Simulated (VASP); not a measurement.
```yaml
crystal:
  lattice:
    - [0.00000, 3.25890, 3.25890]
    - [3.25890, 0.00000, 3.25890]
    - [3.25890, 3.25890, 0.00000]
  atoms:
    - { symbol: Ba, position: [0.00000, 0.00000, 0.00000] }
    - { symbol: S, position: [0.50000, 0.50000, 0.50000] }
```

The base run (VASP): PBE GGA, plane waves, VASP's PBE PAW potentials (set 64). Run with 400 eV cut-off, 6×6×6 Γ-centred mesh, Gaussian smearing of 0.050 eV, potentials Ba_sv S.

The base run took about 6 core-seconds. Costs are core time on shared hosts, one run each; read them as rough ratios.

Pressures at a finite cut-off hold a Pulay part. Here it is small: raising the cut-off from 400 to 800 eV takes the pressure only from -1.10 to -1.09 GPa.

```json
[
 {"setting": "base run", "cost over the base run": "reference", "electronic steps": "13", "pressure (GPa)": "-1.10"},
 {"setting": "ENCUT = 520", "cost over the base run": "within a factor of 2", "electronic steps": "13", "pressure (GPa)": "-1.11"},
 {"setting": "ENCUT = 800", "cost over the base run": "about 4 times", "electronic steps": "13", "pressure (GPa)": "-1.09"},
 {"setting": "ENCUT = 800, POTCAR Ba_sv S_h (PBE.64 set)", "cost over the base run": "about 4 times", "electronic steps": "13", "pressure (GPa)": "-1.09"}
]
```

Left out are runs that failed, have no time on record or changed the cell.

The compound is BaS in the rock salt structure. The cell was not relaxed at this level.
